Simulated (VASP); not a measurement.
VASP ran on this input.

File KPOINTS:
```
Automatic mesh
0
Gamma
6 6 6
0 0 0
```

INCAR:
```
# general
SYSTEM         =  SrAg3Pd2
PREC           =  Accurate
ENCUT          =  300
LREAL          =  .False.
LASPH          =  .True.

# electronic loop
EDIFF          =  1E-6
NELM           =  100
ALGO           =  Normal
LMAXMIX        =  4

# smearing
ISMEAR         =  0
SIGMA          =  0.2

# functional
GGA            =  PS
GGA_COMPAT     =  .False.

# spin
MAGMOM         =  18*0.0
LSORBIT        =  .True.
LNONCOLLINEAR  =  .True.

# ions
ISIF           =  2

# output
LWAVE          =  .False.
LCHARG         =  .False.
LORBIT         =  11
```

File POSCAR:
```
SrAg3Pd2
1.0
  5.5485800000   0.0000000000   0.0000000000
 -2.7742900000   4.8052110000   0.0000000000
  0.0000000000   0.0000000000   4.5561600000
Sr Ag Pd
1 3 2
Cartesian
  0.0000000000   0.0000000000   0.0000000000
  2.7742900000   0.0000000000   2.2780800000
  1.3871450000   2.4026055000   2.2780800000
 -1.3871450000   2.4026055000   2.2780800000
 -0.0000027743   3.2034756017   0.0000000000
  2.7742927743   1.6017353983   0.0000000000
```

POTCAR, in this order: Sr_sv Ag Pd (PBE.64 set). Program: vasp_ncl.

**Question.** Write an equivalent input for Quantum ESPRESSO's pw.x.

**Answer.** One equivalent input (not run):
```
&CONTROL
  calculation = 'scf'
  pseudo_dir = './pseudo'
  outdir = './out'
  tprnfor = .true.
  tstress = .true.
/
&SYSTEM
  ibrav = 0
  nat = 6
  ntyp = 3
  ecutwfc = 82
  occupations = 'smearing'
  smearing = 'gaussian'
  degauss = 0.0147
  input_dft = 'pbesol'
  noncolin = .true.
  lspinorb = .true.
/
&ELECTRONS
  conv_thr = 7.3e-08
  electron_maxstep = 100
/
ATOMIC_SPECIES
  Sr 87.620 Sr.upf
  Ag 107.868 Ag.upf
  Pd 106.420 Pd.upf
CELL_PARAMETERS angstrom
     5.5485800    0.0000000    0.0000000
    -2.7742900    4.8052110    0.0000000
     0.0000000    0.0000000    4.5561600
ATOMIC_POSITIONS crystal
  Sr   0.0000000  0.0000000  0.0000000
  Ag   0.5000000  0.0000000  0.5000000
  Ag   0.5000000  0.5000000  0.5000000
  Ag   0.0000000  0.5000000  0.5000000
  Pd   0.3333330  0.6666670  0.0000000
  Pd   0.6666670  0.3333330  0.0000000
K_POINTS automatic
  6 6 6 0 0 0
```
What does not carry over: the potentials are each code's own (VASP's PAW set, PseudoDojo norm-conserving files, fully relativistic, in pw.x), so ENCUT and ecutwfc are chosen apart and not converted; conv_thr bounds pw.x's estimated SCF error, while EDIFF bounds the energy change between steps.

The structure comes from a computed database's SrAg3Pd2 entry (P6/mmm); how it stands against other phases isn't given here. The cell was not relaxed at this level. The run is one of a series of settings (GGA_COMPAT = .FALSE., LNONCOLLINEAR = .TRUE., LSORBIT = .TRUE., MAGMOM = 0.0 0.0 0.0 0.0 0.0 0.0 0.0 0.0 0.0 0.0 0.0 0.0 0.0 0.0 0.0 0.0 0.0 0.0, program vasp_ncl against the base run), some of them coarse on purpose.
